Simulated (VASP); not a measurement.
OSZICAR of a VASP run on CeAs (space group Fm-3m):

### OSZICAR
```
       N       E                     dE             d eps       ncg     rms          rms(c)
DAV:   1     0.139556291156E+03    0.13956E+03   -0.47393E+03  1872   0.934E+02
DAV:   2     0.584328051176E+01   -0.13371E+03   -0.12863E+03  2600   0.232E+02
DAV:   3    -0.140711725277E+02   -0.19914E+02   -0.19372E+02  2430   0.106E+02
DAV:   4    -0.151347083194E+02   -0.10635E+01   -0.10043E+01  3312   0.228E+01
DAV:   5    -0.152246033233E+02   -0.89895E-01   -0.88966E-01  3160   0.686E+00    0.704E+00
DAV:   6    -0.156169137863E+02   -0.39231E+00   -0.12712E+01  2582   0.200E+01    0.789E+00
DAV:   7    -0.149278559947E+02    0.68906E+00   -0.70191E+00  2830   0.241E+01    0.315E+00
DAV:   8    -0.149069236149E+02    0.20932E-01   -0.38599E-01  3142   0.398E+00    0.146E+00
DAV:   9    -0.149007541548E+02    0.61695E-02   -0.13224E-01  3028   0.221E+00    0.252E-01
DAV:  10    -0.149027027718E+02   -0.19486E-02   -0.13715E-02  3656   0.724E-01    0.391E-01
DAV:  11    -0.149028068504E+02   -0.10408E-03   -0.17326E-03  2944   0.269E-01    0.264E-01
DAV:  12    -0.149026838814E+02    0.12297E-03   -0.26809E-03  3320   0.321E-01    0.117E-01
DAV:  13    -0.149026532298E+02    0.30652E-04   -0.63142E-04  2800   0.153E-01    0.346E-02
DAV:  14    -0.149026713533E+02   -0.18123E-04   -0.18013E-04  3488   0.432E-02    0.145E-02
DAV:  15    -0.149026822854E+02   -0.10932E-04   -0.10780E-04  2608   0.146E-02    0.119E-02
DAV:  16    -0.149026902967E+02   -0.80113E-05   -0.76974E-05  2408   0.180E-02    0.259E-03
DAV:  17    -0.149026952817E+02   -0.49850E-05   -0.50871E-05  1928   0.137E-02    0.851E-04
DAV:  18    -0.149026986576E+02   -0.33758E-05   -0.34209E-05  1688   0.816E-03    0.534E-04
DAV:  19    -0.149027010691E+02   -0.24115E-05   -0.23862E-05  1352   0.495E-03    0.393E-04
DAV:  20    -0.149027028016E+02   -0.17325E-05   -0.17272E-05  1312   0.308E-03    0.254E-04
DAV:  21    -0.149027040849E+02   -0.12833E-05   -0.12797E-05  1320   0.246E-03    0.174E-04
DAV:  22    -0.149027050592E+02   -0.97425E-06   -0.97820E-06  1320   0.217E-03
   1 F= -.14902705E+02 E0= -.14747299E+02  d E =-.310812E+00  mag=     0.0000    -0.0000     0.5490
```

Problem. Which electronic solver shows in the log?

Solution. It is blocked Davidson (ALGO = Normal, or the opening steps of other solvers). The INCAR had ALGO = Normal.

Problem. How was spin treated?

Solution. With non-collinear spinors: mag has three components.

Problem. Can the final energy be trusted as converged?

Solution. Only as far as the electronic loop goes: the last changes in energy and band energies are both below EDIFF. The log doesn't show convergence with cutoff, k-mesh or smearing, and the smearing is large here (d E = -0.31 eV). The run had EDIFF = 1E-6, NELM = 100 (PBEsol GGA with spin-orbit coupling, plane waves, VASP's PBE PAW potentials (set 64)).

The structure comes from a measured CeAs entry of the Crystallography Open Database, whose conditions weren't checked. The cell was not relaxed at this level. The run is one of a series of settings (GGA_COMPAT = .FALSE., ISPIN removed, LNONCOLLINEAR = .TRUE., LSORBIT = .TRUE., MAGMOM = 0.0 0.0 1.0 0.0 0.0 0.0, program vasp_ncl against the base run), some of them coarse on purpose.
